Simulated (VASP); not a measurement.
Method: PBE GGA, VASP's PBE PAW potentials (set 64) (plane waves; VASP).

The input files of a VASP run:

POSCAR:
```
Fe2O3
1
    2.5077610000     1.4478560000     4.5225620000
   -2.5077610000     1.4478560000     4.5225620000
    0.0000000000    -2.8957130000     4.5225620000
Fe O
4 6
Direct
  0.8548200000   0.8548200000   0.8548200000
  0.1451800000   0.1451800000   0.1451800000
  0.6451800000   0.6451800000   0.6451800000
  0.3548200000   0.3548200000   0.3548200000
  0.4446000000   0.7500000000   0.0554000000
  0.5554000000   0.2500000000   0.9446000000
  0.0554000000   0.4446000000   0.7500000000
  0.9446000000   0.5554000000   0.2500000000
  0.7500000000   0.0554000000   0.4446000000
  0.2500000000   0.9446000000   0.5554000000
```

**INCAR**
```
ALGO  =  Normal
EDIFF  =  1E-12
ENCUT  =  400
GGA  =  PE
ISIF  =  2
ISMEAR  =  0
ISPIN  =  2
LASPH  =  .True.
LCHARG  =  .False.
LMAXMIX  =  4
LORBIT  =  11
LREAL  =  .False.
LWAVE  =  .False.
NELM  =  100
PREC  =  Accurate
SIGMA  =  0.05
SYSTEM  =  Fe2O3
```

KPOINTS:
```
K-points
0
G
  4 4 4
0 0 0
```

POTCAR, in this order: Fe O (PBE.64 set). Program: vasp_std. The INCAR's line for the spin-polarised start is left out here.

The resulting files:

**OSZICAR**
```
...
DAV:  12    -0.737662239121E+02   -0.51869E-02   -0.35779E-02  2872   0.131E+00    0.602E-01
DAV:  13    -0.737662792688E+02   -0.55357E-04   -0.43176E-03  3104   0.634E-01    0.280E-01
DAV:  14    -0.737669863723E+02   -0.70710E-03   -0.18979E-03  3376   0.666E-01    0.148E-01
DAV:  15    -0.737669399812E+02    0.46391E-04   -0.53180E-04  3560   0.234E-01    0.959E-02
DAV:  16    -0.737669585764E+02   -0.18595E-04   -0.14714E-04  3808   0.952E-02    0.606E-02
DAV:  17    -0.737669448443E+02    0.13732E-04   -0.15912E-04  3864   0.105E-01    0.294E-02
DAV:  18    -0.737669551459E+02   -0.10302E-04   -0.36306E-05  3048   0.755E-02    0.162E-02
DAV:  19    -0.737669563547E+02   -0.12089E-05   -0.92400E-06  3848   0.304E-02    0.479E-03
DAV:  20    -0.737669573273E+02   -0.97259E-06   -0.16632E-06  3400   0.103E-02    0.218E-03
DAV:  21    -0.737669574869E+02   -0.15957E-06   -0.18590E-07  2904   0.339E-03    0.107E-03
DAV:  22    -0.737669575018E+02   -0.14925E-07   -0.13519E-08  3480   0.123E-03    0.553E-04
DAV:  23    -0.737669575048E+02   -0.30068E-08   -0.34519E-09  3224   0.830E-04    0.241E-04
DAV:  24    -0.737669575171E+02   -0.12215E-07   -0.81312E-10  3656   0.280E-04    0.124E-04
DAV:  25    -0.737669575166E+02    0.42655E-09   -0.17858E-10  3992   0.217E-04    0.372E-05
DAV:  26    -0.737669575158E+02    0.81945E-09   -0.38293E-11  4048   0.411E-05    0.136E-05
DAV:  27    -0.737669575156E+02    0.21464E-09   -0.28553E-12  4840   0.203E-05    0.995E-06
DAV:  28    -0.737669575156E+02   -0.26375E-10    0.65207E-12  4232   0.203E-05    0.204E-06
DAV:  29    -0.737669575155E+02    0.99135E-10    0.63683E-12  4232   0.496E-06    0.173E-06
DAV:  30    -0.737669575160E+02   -0.49113E-09    0.19624E-12  3432   0.166E-06    0.771E-07
DAV:  31    -0.737669575159E+02    0.15461E-09   -0.43183E-12  3800   0.105E-06    0.354E-07
DAV:  32    -0.737669575157E+02    0.11551E-09   -0.57818E-12  3856   0.504E-07    0.195E-07
DAV:  33    -0.737669575154E+02    0.37471E-09    0.34842E-12  3560   0.220E-07    0.142E-07
DAV:  34    -0.737669575155E+02   -0.14370E-09   -0.21532E-12  3600   0.228E-07    0.598E-08
DAV:  35    -0.737669575157E+02   -0.15370E-09   -0.36643E-12  3200   0.129E-07    0.179E-08
DAV:  36    -0.737669575156E+02    0.66393E-10   -0.75476E-13  3432   0.593E-08    0.251E-08
DAV:  37    -0.737669575157E+02   -0.11369E-09    0.45030E-12  3200   0.252E-08    0.823E-09
DAV:  38    -0.737669575158E+02   -0.79126E-10    0.68103E-12  3064   0.110E-08    0.502E-09
DAV:  39    -0.737669575157E+02    0.12824E-09    0.71332E-12  3008   0.880E-09    0.275E-09
DAV:  40    -0.737669575156E+02    0.55479E-10    0.29746E-12  2864   0.474E-09    0.200E-09
DAV:  41    -0.737669575156E+02   -0.34561E-10    0.11138E-12  2984   0.418E-09    0.571E-10
DAV:  42    -0.737669575158E+02   -0.19918E-09   -0.50549E-12  2824   0.233E-09    0.548E-10
DAV:  43    -0.737669575154E+02    0.45566E-09   -0.44103E-12  2992   0.118E-09    0.591E-10
DAV:  44    -0.737669575156E+02   -0.23556E-09    0.31657E-12  2880   0.765E-10    0.365E-10
DAV:  45    -0.737669575152E+02    0.38926E-09   -0.33309E-12  2776   0.439E-10    0.519E-10
DAV:  46    -0.737669575158E+02   -0.59208E-09   -0.67579E-13  2904   0.451E-10    0.343E-10
DAV:  47    -0.737669575156E+02    0.26375E-09   -0.49475E-13  2896   0.371E-10    0.145E-10
DAV:  48    -0.737669575154E+02    0.12278E-09    0.50279E-12  2832   0.360E-10    0.161E-10
DAV:  49    -0.737669575158E+02   -0.39381E-09    0.24312E-12  2864   0.360E-10    0.321E-10
DAV:  50    -0.737669575155E+02    0.36471E-09    0.15680E-12  2824   0.577E-10    0.119E-10
DAV:  51    -0.737669575156E+02   -0.17189E-09    0.61434E-12  2784   0.371E-10    0.151E-10
DAV:  52    -0.737669575160E+02   -0.31014E-09    0.37846E-12  2784   0.295E-10    0.481E-10
DAV:  53    -0.737669575152E+02    0.78126E-09    0.12281E-12  2960   0.353E-10    0.360E-10
DAV:  54    -0.737669575159E+02   -0.71486E-09    0.91803E-14  2784   0.513E-10    0.352E-10
DAV:  55    -0.737669575160E+02   -0.13915E-09    0.36939E-12  2848   0.427E-10    0.636E-10
DAV:  56    -0.737669575156E+02    0.44110E-09   -0.18558E-12  2920   0.416E-10    0.172E-10
DAV:  57    -0.737669575155E+02    0.59117E-10    0.11827E-13  2832   0.412E-10    0.258E-10
DAV:  58    -0.737669575154E+02    0.12005E-09    0.15236E-14  2864   0.400E-10    0.294E-10
DAV:  59    -0.737669575151E+02    0.26012E-09   -0.21981E-12  2752   0.373E-10    0.362E-10
DAV:  60    -0.737669575157E+02   -0.53205E-09    0.49647E-12  2816   0.435E-10    0.399E-10
DAV:  61    -0.737669575161E+02   -0.43838E-09   -0.23786E-12  2808   0.399E-10    0.777E-10
DAV:  62    -0.737669575152E+02    0.89130E-09    0.97440E-13  2824   0.378E-10    0.462E-10
DAV:  63    -0.737669575155E+02   -0.27740E-09   -0.99847E-13  2944   0.612E-10    0.110E-10
DAV:  64    -0.737669575155E+02    0.39108E-10    0.53083E-12  2800   0.384E-10    0.755E-11
DAV:  65    -0.737669575157E+02   -0.21919E-09    0.95361E-13  2800   0.226E-10    0.347E-10
DAV:  66    -0.737669575152E+02    0.52023E-09    0.34011E-12  2784   0.285E-10    0.297E-10
DAV:  67    -0.737669575155E+02   -0.31650E-09    0.43881E-12  2784   0.305E-10    0.378E-10
DAV:  68    -0.737669575161E+02   -0.58026E-09    0.46868E-12  2864   0.275E-10    0.511E-10
DAV:  69    -0.737669575154E+02    0.69394E-09    0.97316E-13  2816   0.569E-10    0.236E-10
DAV:  70    -0.737669575158E+02   -0.46657E-09    0.24971E-12  2912   0.502E-10    0.374E-10
DAV:  71    -0.737669575157E+02    0.83674E-10    0.86962E-13  2848   0.410E-10    0.231E-10
DAV:  72    -0.737669575160E+02   -0.21737E-09   -0.18450E-12  2928   0.305E-10    0.467E-10
DAV:  73    -0.737669575157E+02    0.22555E-09    0.31108E-12  2776   0.371E-10    0.344E-10
DAV:  74    -0.737669575158E+02   -0.96406E-10    0.19186E-12  2792   0.299E-10    0.240E-10
DAV:  75    -0.737669575155E+02    0.36562E-09    0.40330E-13  2824   0.285E-10    0.228E-10
DAV:  76    -0.737669575155E+02   -0.10004E-10    0.33259E-12  2792   0.285E-10    0.242E-10
DAV:  77    -0.737669575156E+02   -0.16189E-09    0.57775E-12  2832   0.216E-10    0.280E-10
DAV:  78    -0.737669575161E+02   -0.41473E-09    0.49801E-12  2792   0.322E-10    0.437E-10
DAV:  79    -0.737669575159E+02    0.16917E-09    0.15842E-13  2760   0.316E-10    0.371E-10
DAV:  80    -0.737669575152E+02    0.65120E-09   -0.44328E-12  2808   0.270E-10    0.432E-10
DAV:  81    -0.737669575155E+02   -0.22828E-09    0.15536E-12  2840   0.421E-10    0.280E-10
DAV:  82    -0.737669575154E+02    0.79126E-10    0.38299E-12  2920   0.331E-10    0.114E-10
DAV:  83    -0.737669575156E+02   -0.19099E-09    0.13621E-12  2872   0.285E-10    0.437E-10
DAV:  84    -0.737669575159E+02   -0.28194E-09    0.18239E-12  2768   0.311E-10    0.328E-10
DAV:  85    -0.737669575151E+02    0.74215E-09   -0.97564E-13  2768   0.349E-10    0.300E-10
DAV:  86    -0.737669575151E+02    0.27285E-11    0.28510E-12  2816   0.427E-10    0.226E-10
DAV:  87    -0.737669575154E+02   -0.24284E-09    0.52981E-12  2704   0.277E-10    0.176E-10
DAV:  88    -0.737669575158E+02   -0.48931E-09    0.55433E-12  2864   0.224E-10    0.414E-10
DAV:  89    -0.737669575154E+02    0.40018E-09    0.48551E-12  2880   0.360E-10    0.162E-10
DAV:  90    -0.737669575155E+02   -0.63665E-10    0.24000E-12  2800   0.382E-10    0.127E-10
DAV:  91    -0.737669575158E+02   -0.27921E-09    0.36591E-12  2928   0.238E-10    0.332E-10
DAV:  92    -0.737669575158E+02    0.26375E-10   -0.62289E-13  2816   0.363E-10    0.447E-10
DAV:  93    -0.737669575156E+02    0.14279E-09   -0.87383E-13  2800   0.300E-10    0.288E-10
DAV:  94    -0.737669575156E+02    0.59117E-10   -0.88575E-13  2848   0.329E-10    0.129E-10
DAV:  95    -0.737669575156E+02   -0.61846E-10    0.20961E-12  2800   0.677E-10    0.953E-11
DAV:  96    -0.737669575161E+02   -0.47476E-09    0.79623E-13  2888   0.454E-10    0.521E-10
DAV:  97    -0.737669575156E+02    0.47021E-09    0.51171E-13  2768   0.637E-10    0.377E-10
DAV:  98    -0.737669575153E+02    0.31105E-09   -0.14547E-12  2904   0.413E-10    0.210E-10
DAV:  99    -0.737669575155E+02   -0.23101E-09    0.11929E-12  2752   0.320E-10    0.168E-10
DAV: 100    -0.737669575158E+02   -0.22828E-09    0.42959E-12  2816   0.283E-10
   1 F= -.73766958E+02 E0= -.73759232E+02  d E =-.154509E-01  mag=    12.9793
```

**OUTCAR**
```
------------------------ aborting loop EDIFF was not reached (unconverged)  ----------------------------
  FORCE on cell =-STRESS in cart. coord.  units (eV):
  Direction    XX          YY          ZZ          XY          YZ          ZX
  --------------------------------------------------------------------------------------
  Total       -5.3967483     -5.3967472     -4.4543667      0.0000000      0.0000003      0.0000000
  in kB      -87.7597454    -87.7597266    -72.4351151      0.0000000      0.0000053      0.0000000
  external PRESSURE =     -82.6515290 kB  Pullay stress =       0.0000000 kB
  volume of cell :       98.53
      direct lattice vectors                 reciprocal lattice vectors
     2.507761000  1.447856000  4.522562000     0.199381041  0.115112710  0.073704544
    -2.507761000  1.447856000  4.522562000    -0.199381041  0.115112710  0.073704544
     0.000000000 -2.895713000  4.522562000     0.000000000 -0.230225421  0.073704519
 POSITION                                       TOTAL-FORCE (eV/Angst)
 -----------------------------------------------------------------------------------
      0.00000     -0.00000     11.59793         0.000000      0.000000     -0.907256
      0.00000     -0.00000      1.96976         0.000000     -0.000000      0.907256
      0.00000     -0.00000      8.75360         0.000000     -0.000000      0.907256
      0.00000     -0.00000      4.81409         0.000000      0.000000     -0.907256
     -0.76587      1.56919      5.65320        -0.093865     -0.162579      0.000000
      0.76587     -1.56919      7.91448         0.093865      0.162579      0.000000
     -0.97602     -1.44786      5.65320         0.187731     -0.000000      0.000000
      0.97602      1.44786      7.91448        -0.187731     -0.000000      0.000000
      1.74189     -0.12133      5.65320        -0.093865      0.162579      0.000000
     -1.74189      0.12133      7.91448         0.093865     -0.162579      0.000000
 -----------------------------------------------------------------------------------
    total drift:                                0.000000     -0.000000     -0.000000
  FREE ENERGIE OF THE ION-ELECTRON SYSTEM (eV)
  ---------------------------------------------------
  free  energy   TOTEN  =       -73.7669575158 eV

  energy  without entropy=      -73.7515065940  energy(sigma->0) =      -73.75923205

 total charge

# of ion       s       p       d       tot
------------------------------------------
    1        0.369   0.532   6.041   6.942
    2        0.369   0.532   6.041   6.942
    3        0.369   0.532   6.041   6.942
    4        0.369   0.532   6.041   6.942
    5        1.599   3.424   0.000   5.023
    6        1.599   3.424   0.000   5.023
    7        1.599   3.424   0.000   5.023
    8        1.599   3.424   0.000   5.023
    9        1.599   3.424   0.000   5.023
   10        1.599   3.424   0.000   5.023
--------------------------------------------------
tot         11.069  22.671  24.164  57.904

 magnetization (x)

# of ion       s       p       d       tot
------------------------------------------
    1        0.024   0.034   2.912   2.970
    2        0.024   0.034   2.912   2.970
    3        0.024   0.034   2.912   2.970
    4        0.024   0.034   2.912   2.970
    5        0.020   0.105   0.000   0.125
    6        0.020   0.105   0.000   0.125
    7        0.020   0.105   0.000   0.125
    8        0.020   0.105   0.000   0.125
    9        0.020   0.105   0.000   0.125
   10        0.020   0.105   0.000   0.125
--------------------------------------------------
tot          0.217   0.765  11.648  12.630
```
(Selected blocks of OUTCAR.)

### stdout
```
...
DAV:  81    -0.737669575155E+02   -0.22828E-09    0.15536E-12  2840   0.421E-10    0.280E-10
DAV:  82    -0.737669575154E+02    0.79126E-10    0.38299E-12  2920   0.331E-10    0.114E-10
DAV:  83    -0.737669575156E+02   -0.19099E-09    0.13621E-12  2872   0.285E-10    0.437E-10
DAV:  84    -0.737669575159E+02   -0.28194E-09    0.18239E-12  2768   0.311E-10    0.328E-10
DAV:  85    -0.737669575151E+02    0.74215E-09   -0.97564E-13  2768   0.349E-10    0.300E-10
DAV:  86    -0.737669575151E+02    0.27285E-11    0.28510E-12  2816   0.427E-10    0.226E-10
DAV:  87    -0.737669575154E+02   -0.24284E-09    0.52981E-12  2704   0.277E-10    0.176E-10
DAV:  88    -0.737669575158E+02   -0.48931E-09    0.55433E-12  2864   0.224E-10    0.414E-10
DAV:  89    -0.737669575154E+02    0.40018E-09    0.48551E-12  2880   0.360E-10    0.162E-10
DAV:  90    -0.737669575155E+02   -0.63665E-10    0.24000E-12  2800   0.382E-10    0.127E-10
DAV:  91    -0.737669575158E+02   -0.27921E-09    0.36591E-12  2928   0.238E-10    0.332E-10
DAV:  92    -0.737669575158E+02    0.26375E-10   -0.62289E-13  2816   0.363E-10    0.447E-10
DAV:  93    -0.737669575156E+02    0.14279E-09   -0.87383E-13  2800   0.300E-10    0.288E-10
DAV:  94    -0.737669575156E+02    0.59117E-10   -0.88575E-13  2848   0.329E-10    0.129E-10
DAV:  95    -0.737669575156E+02   -0.61846E-10    0.20961E-12  2800   0.677E-10    0.953E-11
DAV:  96    -0.737669575161E+02   -0.47476E-09    0.79623E-13  2888   0.454E-10    0.521E-10
DAV:  97    -0.737669575156E+02    0.47021E-09    0.51171E-13  2768   0.637E-10    0.377E-10
DAV:  98    -0.737669575153E+02    0.31105E-09   -0.14547E-12  2904   0.413E-10    0.210E-10
DAV:  99    -0.737669575155E+02   -0.23101E-09    0.11929E-12  2752   0.320E-10    0.168E-10
DAV: 100    -0.737669575158E+02   -0.22828E-09    0.42959E-12  2816   0.283E-10

 -----------------------------------------------------------------------------
|                                                                             |
|           W    W    AA    RRRRR   N    N  II  N    N   GGGG   !!!           |
|           W    W   A  A   R    R  NN   N  II  NN   N  G    G  !!!           |
|           W    W  A    A  R    R  N N  N  II  N N  N  G       !!!           |
|           W WW W  AAAAAA  RRRRR   N  N N  II  N  N N  G  GGG   !            |
|           WW  WW  A    A  R   R   N   NN  II  N   NN  G    G                |
|           W    W  A    A  R    R  N    N  II  N    N   GGGG   !!!           |
|                                                                             |
|     The electronic self-consistency was not achieved in the given           |
|     number of steps (NELM). The forces and other quantities evaluated       |
|     might not be reliable so examine the results carefully. If you find     |
|     spurious results, we suggest increasing NELM, if you were close to      |
|     convergence or switching to a different ALGO or adjusting the           |
|     density mixing parameters otherwise.                                    |
|                                                                             |
 -----------------------------------------------------------------------------

   1 F= -.73766958E+02 E0= -.73759232E+02  d E =-.154509E-01  mag=    12.9793
```

The run never met EDIFF = 1E-12, as that threshold lies below the numerical noise: from about step 25 on, the total energy only flickers in its last digits. The energy is settled for any practical purpose, and more steps would not help; a looser EDIFF would.

At this cut-off the stress carries a Pulay error, which pulls relaxed volumes low. The run has a spin-polarised start. Other spin orders were not tried in this run. This is the hematite structure, whose ground state is antiferromagnetic with high-spin Fe; the energy, forces and stress here belong to a ferromagnetic state with smaller moments (2.97 μB on each Fe), not to the ground state.

The structure comes from a computed database's Fe2O3 entry; how it stands against other phases isn't given here. The cell was not relaxed at this level. The k-mesh is coarse (spacing up to 0.38 per Å, 2π included), so the numbers may not be converged in it. The run is one of a series of settings (EDIFF = 1E-12 against the base run), some of them coarse on purpose.
